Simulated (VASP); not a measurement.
Output of a VASP run:

OSZICAR:
```
...
  14 F= -.80090635E+01 E0= -.80100368E+01  d E =-.115090E-01
       N       E                     dE             d eps       ncg     rms          rms(c)
DAV:   1    -0.801065275733E+01   -0.15904E-02   -0.17364E+00  2754   0.617E+00    0.543E-02
DAV:   2    -0.801110360557E+01   -0.45085E-03   -0.43940E-03  2888   0.460E-01    0.398E-02
DAV:   3    -0.801112302015E+01   -0.19415E-04   -0.32132E-04  3055   0.321E-01    0.252E-02
DAV:   4    -0.801113694199E+01   -0.13922E-04   -0.20909E-05  1786   0.509E-02    0.934E-03
DAV:   5    -0.801114171346E+01   -0.47715E-05   -0.43075E-06  1565   0.419E-02
  15 F= -.80111417E+01 E0= -.80121661E+01  d E =-.207819E-02
       N       E                     dE             d eps       ncg     rms          rms(c)
DAV:   1    -0.801027827643E+01    0.85867E-03   -0.15673E+01  2753   0.186E+01    0.192E-01
DAV:   2    -0.801513158134E+01   -0.48533E-02   -0.46881E-02  2950   0.151E+00    0.110E-01
DAV:   3    -0.801524285152E+01   -0.11127E-03   -0.25217E-03  3045   0.958E-01    0.684E-02
DAV:   4    -0.801530350013E+01   -0.60649E-04   -0.21583E-04  3019   0.227E-01    0.326E-02
DAV:   5    -0.801533840322E+01   -0.34903E-04   -0.71910E-05  2945   0.696E-02    0.853E-03
DAV:   6    -0.801534160290E+01   -0.31997E-05   -0.18448E-05  1623   0.656E-02
  16 F= -.80153416E+01 E0= -.80165354E+01  d E =-.627808E-02
       N       E                     dE             d eps       ncg     rms          rms(c)
DAV:   1    -0.798269067413E+01    0.32648E-01   -0.63289E+01  2739   0.380E+01    0.503E-01
DAV:   2    -0.801075578056E+01   -0.28065E-01   -0.27761E-01  2974   0.382E+00    0.267E-01
DAV:   3    -0.801073092893E+01    0.24852E-04   -0.10345E-02  3079   0.191E+00    0.137E-01
DAV:   4    -0.801090447324E+01   -0.17354E-03   -0.13860E-03  3028   0.611E-01    0.737E-02
DAV:   5    -0.801107013753E+01   -0.16566E-03   -0.49753E-04  2920   0.266E-01    0.344E-02
DAV:   6    -0.801109298536E+01   -0.22848E-04   -0.91458E-05  2945   0.149E-01    0.862E-03
DAV:   7    -0.801109592899E+01   -0.29436E-05   -0.15417E-05  1631   0.600E-02
  17 F= -.80110959E+01 E0= -.80112948E+01  d E =-.203241E-02
       N       E                     dE             d eps       ncg     rms          rms(c)
DAV:   1    -0.800382746080E+01    0.72655E-02   -0.36479E+01  2746   0.286E+01    0.285E-01
DAV:   2    -0.801605950085E+01   -0.12232E-01   -0.13022E-01  2971   0.268E+00    0.311E-01
DAV:   3    -0.801581487730E+01    0.24462E-03   -0.34511E-03  3039   0.594E-01    0.177E-01
DAV:   4    -0.801586307954E+01   -0.48202E-04   -0.64060E-04  3082   0.423E-01    0.684E-02
DAV:   5    -0.801589261770E+01   -0.29538E-04   -0.35505E-04  2904   0.428E-01    0.181E-02
DAV:   6    -0.801590445024E+01   -0.11833E-04   -0.93796E-05  2793   0.748E-02    0.105E-02
DAV:   7    -0.801590350507E+01    0.94517E-06   -0.35032E-06  1630   0.336E-02
  18 F= -.80159035E+01 E0= -.80170945E+01  d E =-.683998E-02
       N       E                     dE             d eps       ncg     rms          rms(c)
DAV:   1    -0.801670194047E+01   -0.79749E-03   -0.79822E-01  2756   0.421E+00    0.346E-02
DAV:   2    -0.801698023315E+01   -0.27829E-03   -0.28713E-03  3008   0.332E-01    0.324E-02
DAV:   3    -0.801698125220E+01   -0.10191E-05   -0.63216E-05  2988   0.896E-02    0.182E-02
DAV:   4    -0.801698764034E+01   -0.63881E-05   -0.98962E-06  1616   0.791E-02
  19 F= -.80169876E+01 E0= -.80183318E+01  d E =-.108414E-02
```

**OUTCAR**
```
------------------------ aborting loop because EDIFF is reached ----------------------------------------
  FORCE on cell =-STRESS in cart. coord.  units (eV):
  Direction    XX          YY          ZZ          XY          YZ          ZX
  --------------------------------------------------------------------------------------
  Total       -5.9216813     -3.2496353     -0.3758650      0.0000000      0.0000000      0.0000000
  in kB      -29.8822233    -16.3984389     -1.8967050      0.0000000      0.0000000      0.0000000
  external PRESSURE =     -16.0591224 kB  Pullay stress =       0.0000000 kB
  volume of cell :      317.50
      direct lattice vectors                 reciprocal lattice vectors
     4.865247401  0.000000000  0.000000000     0.205539393  0.000000000  0.000000000
     0.000000000  2.677452988  0.000000000     0.000000000  0.373489284  0.000000000
     0.000000000  0.000000000 24.373389032     0.000000000  0.000000000  0.041028353
 POSITION                                       TOTAL-FORCE (eV/Angst)
 -----------------------------------------------------------------------------------
      1.21631      1.33873      8.61069        -0.000000      0.000000     -0.025692
      3.64894      0.00000      8.54998         0.000000     -0.000000      0.002968
      1.21631      0.00000     11.02377         0.000000     -0.000000      0.015962
      3.64894      1.33873     10.96619         0.000000     -0.000000      0.025995
      1.21631      1.33873     13.40720         0.000000     -0.000000     -0.025995
      3.64894      0.00000     13.34962         0.000000     -0.000000     -0.015962
      1.21631      0.00000     15.82341         0.000000     -0.000000     -0.002968
      3.64894      1.33873     15.76270         0.000000     -0.000000      0.025692
 -----------------------------------------------------------------------------------
    total drift:                                0.000000      0.000000     -0.000000
  FREE ENERGIE OF THE ION-ELECTRON SYSTEM (eV)
  ---------------------------------------------------
  free  energy   TOTEN  =        -8.0169876403 eV

  energy  without entropy=       -8.0210202513  energy(sigma->0) =       -8.01833184

 reached required accuracy - stopping structural energy minimisation
```
(Selected blocks of OUTCAR.)

### POSCAR
```
Zn(100) slab
1
    4.8652474011     0.0000000000     0.0000000000
    0.0000000000     2.6774529878     0.0000000000
    0.0000000000     0.0000000000    24.3733890318
Zn
8
Direct
  0.2500000000   0.5000000000   0.3731540000
  0.7500000000   0.0000000000   0.3414430000
  0.2500000000   0.0000000000   0.4682890000
  0.7500000000   0.5000000000   0.4365770000
  0.2500000000   0.5000000000   0.5634230000
  0.7500000000   0.0000000000   0.5317110000
  0.2500000000   0.0000000000   0.6585570000
  0.7500000000   0.5000000000   0.6268460000
```

Question: Reconstruct the remaining input files.

Answer: One answer among several that fit: the input of the run itself, PBE GGA, plane waves, VASP's PBE PAW potentials (set 64).

**KPOINTS**
```
Automatic mesh
0
Gamma
6 10 1
0 0 0
```

**INCAR**
```
# general
SYSTEM  = Zn(100) slab
PREC    = Normal
ENCUT   = 400
LREAL   = F
LASPH   = T

# electronic loop
EDIFF   = 1E-5
NELM    = 100
NELMIN  = 4
ALGO    = Normal
LMAXMIX = 4

# smearing
ISMEAR  = 1
SIGMA   = 0.1

# functional
GGA     = PE

# ions
IBRION  = 2
NSW     = 50
ISIF    = 2
EDIFFG  = -0.03

# output
LWAVE   = T
LCHARG  = F

# other
LDIPOL  = T
IDIPOL  = 3
DIPOL   = 0.5 0.5 0.5
```

POTCAR, in this order: Zn (PBE.64 set). Program: vasp_std.

The cell is a thin slab with vacuum, built from Zn (hcp): (100) face.
